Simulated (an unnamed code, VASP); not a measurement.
# Cross-check of ZnF2 (1T-ZnF2, 1 layer) between VASP and the unnamed code

Wanted: the spread between two codes on one cell, functional and k mesh. Of the first pair: The structure shown is the start of the unnamed-code relaxation below; VASP solves that cell, so the two are compared at the walk's first step.

Main program and level: unnamed code; plane waves, with VASP 6.6.1 beside it; PBE.

**1. The structure**

The cell holds 3 atoms: 2 F and 1 Zn. Its edges and angles: a = 2.439 Å, b = 2.439 Å, c = 18.075 Å, α = 90.0°, β = 90.0°, γ = 120.0°. Vacuum lies along c.

**2. The unnamed code: relaxation, PBE**

The unnamed code runs on its default PAW (the set named soft_2) files.

The two programs are compared at the cell with which this relaxation starts, whose forces are those of its first step.

input.yaml

```yaml
crystal:
  lattice:
    - [2.438894, 0.0, 0.0]
    - [-1.219447, 2.1121441611, 0.0]
    - [0.0, 0.0, 18.0748651544]
  atoms:
    - { symbol: F, position: [0.6666666667, 0.3333333333, 0.4426035786] }
    - { symbol: Zn, position: [0.0, 0.0, 0.5] }
    - { symbol: F, position: [0.3333333333, 0.6666666667, 0.5573964214] }
kpoints:
  mp_grid: { grid: [12, 12, 1] }
hamiltonian:
  xc: pbe
scf:
  occupations: { method: fermi_dirac, width: 0.05 }
  convergence: { dr2_threshold: 1.0e-08 }
efield:
  axis: 3
  dipole_correction: true
  ramp_position: 0.97
  ramp_width: 0.04
relax:
  f_tol: 0.01
  cell: { fix: [c, alpha, beta] }
output:
  write_potential: true
  write_density: true
  volumetric_format: npy
```

The run is started by

```console
> dft run input.yaml --threads 4 --pin off --max-ram 8192MiB --backend cpu --events-out ev --progress --plain --runs-dir out
```

Numbers of over 12 decimals in the logs are rounded to 6 here.

Output:

```text
Warning: relax.cell: scf.convergence.dr2_threshold = 1e-8 eV is looser than the 3e-10 eV advised for a relaxation that steers and ends on the stress (1e-10 eV for each atom of the cell: 3). What an SCF threshold leaves in a stress goes as its square root, and in the free energy as the threshold itself, and one threshold admits the most on a small cell: [figures from the program's tests cut] Set scf.convergence.dr2_threshold to 3e-10 eV or tighter. The threshold is an SCF's pass mark: one that does not reach it within its budget of iterations ends unconverged, or closes short of it on a stop that the run arms, and scf.convergence.dr2_threshold's page says what that costs each kind of run
Engine: dft, aarch64-unknown-linux-gnu
Pseudopotentials: kind: paw
Pseudopotential: F, paw, valence charge 7, recommended cutoff 420 eV (normal), F.paw
Pseudopotential: Zn, paw, valence charge 12, recommended cutoff 420 eV (normal), Zn.paw
Functional definition: PBE
  parameter kappa = 0.804
  parameter beta = 0.066725
  exchange = pbe_x(kappa = kappa, mu = beta*pi^2/3)
  correlation = pbe_c(beta = beta)
Crystal: 3 atoms, lattice volume = 93.109 Å³
Basis set: ecut = 420 eV, 1735 PW (Γ), exchange–correlation on 36×36×250 points (8 copies of the dense FFT grid, shifted against one another)
Bands: 17, of which v1, the nominal top of the filled ones, is band 13 counted from 1 (12 counted from 0)
Symmetry: 6 space group operations
k-points: 19 of 144 (time reversal used)
Non-local potential: F, projectors of the file, l = 0: 2, l = 1: 2, l = 2: 1
Non-local potential: Zn, projectors of the file, l = 0: 2, l = 1: 2, l = 2: 3, l = 3: 1
PAW form: soft (Blöchl's): semilocal exchange-correlation on the pseudo side does not see the compensation charge
PAW one-centre angular grid: F, 110 points (default); XC on 64 Gauss nodes
PAW one-centre angular grid: Zn, 590 points (default); XC on 64 Gauss nodes
Initial density: superposition of atomic densities (neutral atoms: chi_scale 0, normalization atom), corrected by the library's trained network
Initial wavefunctions: pseudopotential atomic-orbital guess
Functional: x = pbe(κ = 0.804, μ = 0.219515), c = pbe(β = 0.066725)
SCF iter   1: F=—  HF=-4931.091203 eV  |F-HF|=—  |Δ(HF+E_count)|=         —  Δρ=2.95e-3  dr2=2.34e-2  ethr=1.77e-3  p=0.000 e·Å  D=1.32e-4 V/Å  ΔV_dip=-0.00 eV  dr2_dipole=8.37e-9  V_vac-E_F(+/−)=3.60/3.61 eV  ⟨swp⟩=8.7  Hψ=2254  notcnv=0
efield: sawtooth ramp at fractional position 0.9700 (set: `efield.ramp_position`, or a place that a band, a saddle search or an elastic batch's reference lends), width 0.0400; the density the first Hamiltonian is built on has a dipole p = 0.000 e·Å; the dipole correction subtracts the counter field D = 1.32e-4 V/Å, which shifts the + side's vacuum level by -0.00 eV against the − side's; the planar-averaged density in the ramp window peaks in size at 1.6e-5 e/Å³
preconditioner: auto → none  [insulator: Δε(μ)=5.883 eV  Ē_g=18.698 eV  σ=0.050 eV  W_gap=1.00  n_scr=12 (ndim 8)  ℏωp=19.6 eV  f_vac=0.743  D(μ)=0.00/eV (n_scr^D=0)  ε∞_Penn≈2.1]
SCF iter   2: F=—  HF=-4931.082202 eV  |F-HF|=—  |Δ(HF+E_count)|=   9.00e-3  Δρ=1.67e-3  dr2=2.20e-3  ethr=9.00e-5  p=0.000 e·Å  D=4.23e-5 V/Å  ΔV_dip=-0.00 eV  dr2_dipole=1.74e-11  V_vac-E_F(+/−)=4.13/4.13 eV  ⟨swp⟩=3.4  Hψ=861  notcnv=0
SCF iter   3: F=—  HF=-4931.082141 eV  |F-HF|=—  |Δ(HF+E_count)|=   6.14e-5  Δρ=5.00e-4  dr2=3.62e-4  ethr=8.45e-6  p=0.000 e·Å  D=3.82e-5 V/Å  ΔV_dip=-0.00 eV  dr2_dipole=2.07e-9  V_vac-E_F(+/−)=4.23/4.23 eV  ⟨swp⟩=3.2  Hψ=727  notcnv=0
SCF iter   4: F=—  HF=-4931.082495 eV  |F-HF|=—  |Δ(HF+E_count)|=   3.54e-4  Δρ=4.18e-4  dr2=9.78e-5  ethr=1.39e-6  p=-0.000 e·Å  D=-1.62e-5 V/Å  ΔV_dip=0.00 eV  dr2_dipole=7.04e-10  V_vac-E_F(+/−)=4.35/4.35 eV  ⟨swp⟩=3.4  Hψ=796  notcnv=0
SCF iter   5: F=—  HF=-4931.082692 eV  |F-HF|=—  |Δ(HF+E_count)|=   1.97e-4  Δρ=2.47e-5  dr2=2.44e-7  ethr=3.76e-7  p=0.000 e·Å  D=1.16e-6 V/Å  ΔV_dip=-0.00 eV  dr2_dipole=1.77e-10  V_vac-E_F(+/−)=4.42/4.42 eV  ⟨swp⟩=3.7  Hψ=787  notcnv=0
SCF iter   6: F=—  HF=-4931.082691 eV  |F-HF|=—  |Δ(HF+E_count)|=   1.76e-6  Δρ=8.20e-6  dr2=4.66e-8  ethr=9.39e-10  p=-0.000 e·Å  D=-1.45e-5 V/Å  ΔV_dip=0.00 eV  dr2_dipole=1.75e-10  V_vac-E_F(+/−)=4.42/4.42 eV  ⟨swp⟩=3.2  Hψ=779  notcnv=0
SCF iter   7: F=-4931.082691 eV  HF=-4931.082691 eV  |F-HF|=2.96e-8  |Δ(HF+E_count)|=   3.90e-7  Δρ=2.46e-6  dr2=3.87e-9  ethr=3.85e-11  p=0.000 e·Å  D=1.28e-6 V/Å  ΔV_dip=-0.00 eV  dr2_dipole=1.96e-10  V_vac-E_F(+/−)=4.41/4.42 eV  ⟨swp⟩=11.8  Hψ=2819  notcnv=0
SCF 1 converged in 7 iterations: F = -4931.082691 eV  dr2 = 3.87e-9
[...]
iter 1 solved again at ethr=1.06e-6 eV; its pass at ethr=3.10e-3 eV (dr2=2.76e-4 eV) is discarded
SCF iter   1: F=—  HF=-4936.892379 eV  |F-HF|=—  |Δ(HF+E_count)|=         —  Δρ=4.51e-5  dr2=9.81e-8  ethr=1.06e-6  p=-0.000 e·Å  D=-9.11e-6 V/Å  ΔV_dip=0.00 eV  dr2_dipole=1.37e-11  V_vac-E_F(+/−)=6.71/6.71 eV  ⟨swp⟩=3.1  Hψ=2883  notcnv=0
efield: sawtooth ramp at fractional position 0.9700 (set: `efield.ramp_position`, or a place that a band, a saddle search or an elastic batch's reference lends), width 0.0400; the density the first Hamiltonian is built on has a dipole p = -0.000 e·Å; the dipole correction subtracts the counter field D = -9.11e-6 V/Å, which shifts the + side's vacuum level by +0.00 eV against the − side's; the planar-averaged density in the ramp window peaks in size at 6.0e-6 e/Å³
eigensolver tolerance schedule: the retry pair's looser diagonalisation over-reported the residual by 2813.03 of it (diagonalisation noise at 26.92 of the residual, at the tolerance the schedule requests for it); recorded, not acted on — ethr = c·dr2/N_el stays at c = 1.0e-1
preconditioner: auto → none  [insulator: Δε(μ)=4.542 eV  Ē_g=15.169 eV  σ=0.050 eV  W_gap=1.00  n_scr=10 (ndim 8)  ℏωp=15.1 eV  f_vac=0.753  D(μ)=0.00/eV (n_scr^D=0)  ε∞_Penn≈2.0]
SCF iter   2: F=—  HF=-4936.892597 eV  |F-HF|=—  |Δ(HF+E_count)|=   2.17e-4  Δρ=2.28e-5  dr2=4.15e-8  ethr=3.77e-10  p=-0.000 e·Å  D=-6.30e-6 V/Å  ΔV_dip=0.00 eV  dr2_dipole=1.18e-11  V_vac-E_F(+/−)=6.71/6.71 eV  ⟨swp⟩=3.0  Hψ=829  notcnv=0
SCF iter   3: F=—  HF=-4936.892733 eV  |F-HF|=—  |Δ(HF+E_count)|=   1.36e-4  Δρ=8.80e-6  dr2=8.30e-9  ethr=3.85e-11  p=-0.000 e·Å  D=-9.59e-6 V/Å  ΔV_dip=0.00 eV  dr2_dipole=2.96e-11  V_vac-E_F(+/−)=6.71/6.71 eV  ⟨swp⟩=10.4  Hψ=2787  notcnv=0
iter 4 met the thresholds in force, and the SCF goes on: an eigenvalue changes by 5.58 meV, over its tolerance of 3.16 meV (output.eigenvalues, Limitations)
SCF iter   4: F=-4936.892780 eV  HF=-4936.892779 eV  |F-HF|=6.97e-7  |Δ(HF+E_count)|=   4.65e-5  Δρ=7.88e-7  dr2=4.98e-10  ethr=3.19e-11  p=-0.000 e·Å  D=-6.09e-6 V/Å  ΔV_dip=0.00 eV  dr2_dipole=1.23e-11  V_vac-E_F(+/−)=6.71/6.71 eV  ⟨swp⟩=9.4  Hψ=2716  notcnv=0
iter 5 met the thresholds in force, and the SCF goes on: an eigenvalue changes by 6.29 meV, over its tolerance of 3.16 meV (output.eigenvalues, Limitations)
SCF iter   5: F=-4936.892780 eV  HF=-4936.892780 eV  |F-HF|=4.21e-7  |Δ(HF+E_count)|=   2.77e-7  Δρ=4.21e-7  dr2=1.34e-10  ethr=1.91e-12  p=-0.000 e·Å  D=-8.33e-6 V/Å  ΔV_dip=0.00 eV  dr2_dipole=4.69e-12  V_vac-E_F(+/−)=6.71/6.71 eV  ⟨swp⟩=7.1  Hψ=2234  notcnv=0
Mixer restart at iter 5: flushing history
SCF iter   6: F=-4936.892780 eV  HF=-4936.892780 eV  |F-HF|=8.74e-10  |Δ(HF+E_count)|=   4.21e-7  Δρ=8.11e-7  dr2=8.78e-10  ethr=1.00e-12  p=-0.000 e·Å  D=-5.06e-6 V/Å  ΔV_dip=0.00 eV  dr2_dipole=3.96e-11  V_vac-E_F(+/−)=6.71/6.71 eV  ⟨swp⟩=7.4  Hψ=2261  notcnv=0
SCF 18 converged in 6 iterations: F = -4936.892780 eV  dr2 = 8.78e-10
relax step  18: F+E_penalty+E_count = -4936.89278018 eV  Δ(F+E_penalty+E_count) = -4.316e-4 eV  max|allowed force component| = 9.506e-5 eV/Å  Δτ_max = 0.0000 Å  P = +0.003 GPa  Ω = 157.902 Å³  fix = [c, alpha, beta]  reactions: c +0.000 GPa  stress off target by 4.21e-3 GPa on what of the cell is left free  SCF on the basis re-selected at this cell (its energy is not comparable with the rows above)  (6 SCF iters)
basis re-selected at this cell: Δ(F+E_penalty+E_count) = -4.316e-4 eV, ΔP = +0.001 GPa vs the last step (what re-selecting the basis moved, of the pressure what is left beyond the Pulay correction that the steps carried, after the strain that the cell walked since its last selection, with what the two solves' SCF thresholds leave and, on support functions, any second-order correction that the steps lacked; it is no m [...]
WARN: The output density's exchange-correlation potential varies sharply where the density is thin. Do not read a vacuum level from v_tot or v_xc, or from such a field of the output density. On a cell that repeats whose density bears no net charge and no dipole along the vacuum's axis use v_es (v_loc + v_h of the components); under efield.dipole_correction with no amplitude use v_es + v_field, which holds any externa [...]
SCF converged after 6 iterations
an eigenvalue changed by more than its tolerance at an iteration that met the thresholds in force, so the SCF went on 2 times, its first undamped step at iteration 5: the last check found none over its tolerance
Free energy (F): -4936.892780 eV
Harris-Foulkes:  -4936.892780 eV  (|F-HF|=8.74e-10)
Internal energy: -4936.892780 eV  (E = F + TS)
E sigma→0 (E₀):  -4936.892780 eV
Fermi energy:    -4.001411 eV
Dipole field:    D = -0.000015 V/Å  (p = -0.000013 e·Å, saw-weighted, corrected)
Work function:   Φ+ = 6.7060 eV   Φ− = 6.7060 eV
Levels:          The Fermi level and band energies are counted from a zero that moves with the ramp; work functions are not
--- Per-component energies (eV) ---
  E_band       = -299.977641
  E_kinetic    = 542.288801
  E_local      = -17671.182713  (includes V_loc(G=0)·N_el)
  E_nonlocal   = 771.069980
  E_hartree    = 8427.775650
  E_xc         = -293.968247
  E_vxc        = -252.976991  (∫ρ·V_xc dr)
  E_paw        = -2238.088311  (= ΣΔE_a)
  E_vpaw       = -544.731931  (= ΣTr[D̂ρ^β])
  E_aug_tail   = 0.003721  (compensation charges beyond the density's cutoff)
  E_efield     = 0.000000  (sawtooth field / dipole correction)
  E_vefield    = 0.000069  (∫n·V_field dr)
  E_ewald      = 5525.208340
  E_smearing   = -0.000000  (= −TS)
  E_closure    = -0.000000  (closes the sum)
  Σ components = -4936.892780   (vs F -4936.892780, Δ=0.00e0)
--- Forces (eV/Å), atoms counted from 1 ---
  atom   1  F      0.00000000    -0.00000000     0.00008900
  atom   2  Zn    -0.00000000    -0.00000000    -0.00000123
  atom   3  F      0.00000000     0.00000000    -0.00009870
  max |Σ_I F_I| component: 1.09e-5 eV/Å
--- Stress (GPa, compression-positive) ---
        0.004208       0.000000      -0.000000
        0.000000       0.004208       0.000000
       -0.000000       0.000000       0.000153
  P = ⅓ Tr σ = 0.0029 GPa (0.029 kbar)
--- Band table (eV; the first three rows and the last of 19) ---
  k-point 0: bands = [... 9 lower, -7.8045, -7.5066, -6.3496, -6.3496, -1.8078, 1.4672, 2.5381, 3.2253]
  k-point 1: bands = [... 9 lower, -7.7407, -7.4587, -6.4642, -6.3682, -1.5651, 1.6365, 2.6685, 3.3816]
  k-point 2: bands = [... 9 lower, -7.7681, -7.3558, -6.7398, -6.4045, -0.9200, 2.1046, 3.0561, 3.8364]
  k-point 18: bands = [... 9 lower, -8.2410, -8.2410, -6.6664, -6.6664, 2.5502, 6.0787, 6.0787, 6.0814]
--- Relaxed structure (14 steps of the walk, 14 accepted, 4 SCFs on fresh bases) ---
  F+E_penalty+E_count = -4936.89278018 eV   max|allowed force component| = 9.506e-5 eV/Å   (the final SCF, on the basis selected at the relaxed cell)
  cell:  # Å, volume = 157.9021 Å³
    - [3.176077, 0, 0]
    - [-1.588039, 2.750564, 0]
    - [0, 0, 18.0748651544]
  atoms:
    - { symbol: F, position: [0.666667, 0.333333, 0.445860] }
    - { symbol: Zn, position: [0, 0, 0.500000] }
    - { symbol: F, position: [0.333333, 0.666667, 0.554140] }
```

Wall time 19 s (4 threads of Arm Neoverse V2, shared host); peak memory 0.43 GiB.

**3. VASP: single point, PBE, start cell, pair 1**

The same cell, functional, mesh and smearing now go to VASP, with its own data sets.

Lines of VASP's logs that name or quote its potential files are left out.

INCAR

```
SYSTEM = ZnF2
PREC = Accurate
ENCUT = 520
EDIFF = 1E-06
NELM = 120
ISMEAR = -1
SIGMA = 0.05
LREAL = .FALSE.
ALGO = Normal
GGA = PE
NBANDS = 19
LORBIT = 11
LWAVE = .FALSE.
LCHARG = .FALSE.
ISIF = 2
LDIPOL = .TRUE.
IDIPOL = 3
DIPOL = 0.5 0.5 0.5
LVHAR = .TRUE.
LASPH = .TRUE.
GGA_COMPAT = .FALSE.
EFERMI = MIDGAP
NELMDL = -8
```

POSCAR

```
ZnF2
1.0
    2.4388940000      0.0000000000      0.0000000000
   -1.2194470000      2.1121440000      0.0000000000
    0.0000000000      0.0000000000     18.0748650000
F Zn
2 1
Direct
    0.6666666667      0.3333333333      0.4426035824
    0.3333333333      0.6666666667      0.5573964176
    0.0000000000      0.0000000000      0.5000000277
```

KPOINTS

```
Automatic mesh
0
Gamma
12 12 1
0 0 0
```

The projector-augmented-wave data sets are F and Zn (PBE family, release 64).

The run is started by

```console
> mpirun -np 1 vasp_std
```

Output:

```text
[banner, memory and clock lines left out]
running    1 mpi-ranks, on    1 nodes
 distrk:  each k-point on    1 cores,    1 groups
 distr:  one band on    1 cores,    1 groups

 POSCAR found type information on POSCAR F Zn
 POSCAR found :  2 types and       3 ions
 LDA part: xc-table for (Slater+PW92), standard interpolation
 POSCAR, INCAR and KPOINTS ok, starting setup
 FFT: planning ... GRIDC
 FFT: planning ... GRID_SOFT
 FFT: planning ... GRID
 WAVECAR not read
 entering main loop
       N       E                     dE             d eps       ncg     rms          rms(c)
DAV:   1     0.273878869457E+03    0.27388E+03   -0.13216E+04   722   0.138E+03
DAV:   2     0.182918823312E+02   -0.25559E+03   -0.23527E+03   929   0.356E+02
DAV:   3    -0.651299164068E+01   -0.24805E+02   -0.24730E+02   873   0.134E+02
DAV:   4    -0.687399091305E+01   -0.36100E+00   -0.36083E+00   872   0.176E+01
DAV:   5    -0.687693248893E+01   -0.29416E-02   -0.29415E-02   857   0.141E+00
DAV:   6    -0.687697569649E+01   -0.43208E-04   -0.43206E-04   905   0.158E-01
DAV:   7    -0.687697652959E+01   -0.83310E-06   -0.83308E-06   863   0.188E-02
DAV:   8    -0.687697654722E+01   -0.17639E-07   -0.17571E-07   714   0.266E-03    0.306E+01
DAV:   9    -0.529461236772E+01    0.15824E+01   -0.41317E+00  1149   0.345E+01    0.205E+01
DAV:  10    -0.534952893805E+01   -0.54917E-01   -0.17953E+00   831   0.124E+01    0.238E+00
DAV:  11    -0.528058280626E+01    0.68946E-01   -0.30735E-01   817   0.505E+00    0.410E-01
DAV:  12    -0.528132457089E+01   -0.74176E-03   -0.17643E-02   801   0.389E+00    0.961E-02
DAV:  13    -0.528146828233E+01   -0.14371E-03   -0.27916E-03   826   0.933E-01    0.573E-02
DAV:  14    -0.528151880694E+01   -0.50525E-04   -0.22797E-04   782   0.159E-01    0.649E-03
DAV:  15    -0.528152838262E+01   -0.95757E-05   -0.47319E-06   922   0.437E-02    0.223E-03
DAV:  16    -0.528154466119E+01   -0.16279E-04   -0.12477E-06   641   0.138E-02    0.122E-03
DAV:  17    -0.528155593590E+01   -0.11275E-04   -0.10182E-06   688   0.348E-02    0.124E-03
DAV:  18    -0.528156803758E+01   -0.12102E-04   -0.52396E-07   671   0.262E-02    0.127E-03
DAV:  19    -0.528157028498E+01   -0.22474E-05   -0.10988E-07   664   0.981E-03    0.486E-04
DAV:  20    -0.528157163555E+01   -0.13506E-05   -0.13744E-07   636   0.351E-03    0.680E-04
DAV:  21    -0.528157188504E+01   -0.24948E-06   -0.18032E-08   662   0.151E-03
   1 F= -.52815719E+01 E0= -.52815719E+01  d E =0.000000E+00
```

Hardware: 1 MPI rank of Intel Xeon Platinum 8259CL at 2.50GHz (Skylake/Cascade Lake), shared host.

(Continued in part 2 of 2.)

[Lines on the potential files, build, host, timing and source positions are cut from VASP's logs without a mark.]

[Logs are printed without paths, hosts, clocks, repeated set-up lines and the standing remarks that a program may print on its own settings, such as how far it seeks lower states.]

[Hosts, paths, dates, database ids (printed as entryN), source tags and the programs' standing remarks are cut or masked in the printed files.]

[VASP runs that did not converge can be left out without a line of their own.]
